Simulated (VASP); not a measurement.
# SO₂F₂: constrained RPA: how the levels kept from screening move one pair's Coulomb integrals

SO₂F₂, molecule in box, 5 atoms in the cell. PBE, constrained RPA for the effective Coulomb interaction; PAW potentials O_GW, S_GW, F_GW (PBE set).

Room added around the molecule (Å): 8; Target states: HOMO and LUMO; Empty bands asked for: 324; Cutoff of the response function (eV): 80.

## Input

INCAR.step1:
```
SYSTEM = SO2F2
ENCUT = 490
PREC = Accurate
ISMEAR = -1
SIGMA = 0.02
LASPH = .TRUE.
EDIFF = 1E-7
GGA = PE
ALGO = Normal
NELM = 150
LWAVE = .TRUE.
LCHARG = .FALSE.
```

INCAR.step2, as INCAR.step1 but for:
```
- NELM = 150
+ NELM = 40
+ NELMIN = 12
+ NBANDS = 340
+ LOPTICS = .TRUE.
```

INCAR.step3:
```
SYSTEM = SO2F2
ENCUT = 490
PREC = Accurate
ISMEAR = -1
SIGMA = 0.02
LASPH = .TRUE.
GGA = PE
ALGO = CRPA
NBANDS = 340
ENCUTGW = 80
PRECFOCK = Fast
LOCALIZED_BASIS = BLOCH
LWAVE = .FALSE.
LCHARG = .FALSE.
NTARGET_STATES = 16 17
```

INCAR.step4, as INCAR.step3 but for:
```
+ NCRPA_BANDS = 16 17
```

INCAR.step5 to INCAR.step6 change the same tag again: NCRPA_BANDS = 15 16 17 18, 14 15 16 17 18 19.

KPOINTS:
```
k-points
0
Gamma
  1 1 1
```

POSCAR:
```
SO2F2
1.0
   10.2700000000      0.0000000000      0.0000000000
    0.0000000000     10.2400000000      0.0000000000
    0.0000000000      0.0000000000     10.2600000000
O S F
2 1 2
Direct
    0.4627507300      0.4600683600      0.6100925900
    0.6105404100      0.3906250000      0.4307163700
    0.5074537500      0.4653613300      0.4808723200
    0.3894595900      0.4486914100      0.3899074100
    0.5325462500      0.6093750000      0.4460477600
```

Commands (each step's output is kept before the next begins):
```
cat potpaw_PBE.64/O_GW/POTCAR potpaw_PBE.64/S_GW/POTCAR potpaw_PBE.64/F_GW/POTCAR > POTCAR
cp INCAR.step1 INCAR
mpirun -np 4 vasp_std > vasp.out
cp INCAR.step2 INCAR
mpirun -np 4 vasp_std > vasp.out
cp INCAR.step3 INCAR
mpirun -np 4 vasp_std > vasp.out
rm WFULL*.tmp
cp INCAR.step4 INCAR
mpirun -np 4 vasp_std > vasp.out
rm WFULL*.tmp
cp INCAR.step5 INCAR
mpirun -np 4 vasp_std > vasp.out
rm WFULL*.tmp
cp INCAR.step6 INCAR
mpirun -np 4 vasp_std > vasp.out
```

## Result

- Smallest screened Coulomb mean in the table (eV): 7.38
- Largest (eV): 7.40

The same integrals with different levels kept from screening:

| Transitions left out of the screening | Number of target states | Screened Coulomb mean (eV) | Screened exchange between states (eV) | Bare exchange between states (eV) |
|---|---|---|---|---|
| nothing | 2 | 7.38 | 0.16 | 0.19 |
| HOMO and LUMO (bands 16 to 17) | 2 | 7.38 | 0.16 | 0.19 |
| HOMO-1 to LUMO+1 (bands 15 to 18) | 2 | 7.38 | 0.16 | 0.19 |
| HOMO-2 to LUMO+2 (bands 14 to 19) | 2 | 7.40 | 0.16 | 0.19 |

Target levels:

| Band | Energy (eV) | Occupation |
|---|---|---|
| 16 | -8.43 | 1.00 |
| 17 | -1.19 | 0.00 |

VASP 6.6.1 took 188 s on 4 cores (Intel Xeon Platinum 8259CL @ 2.50GHz (Skylake/Cascade Lake)), a shared host.
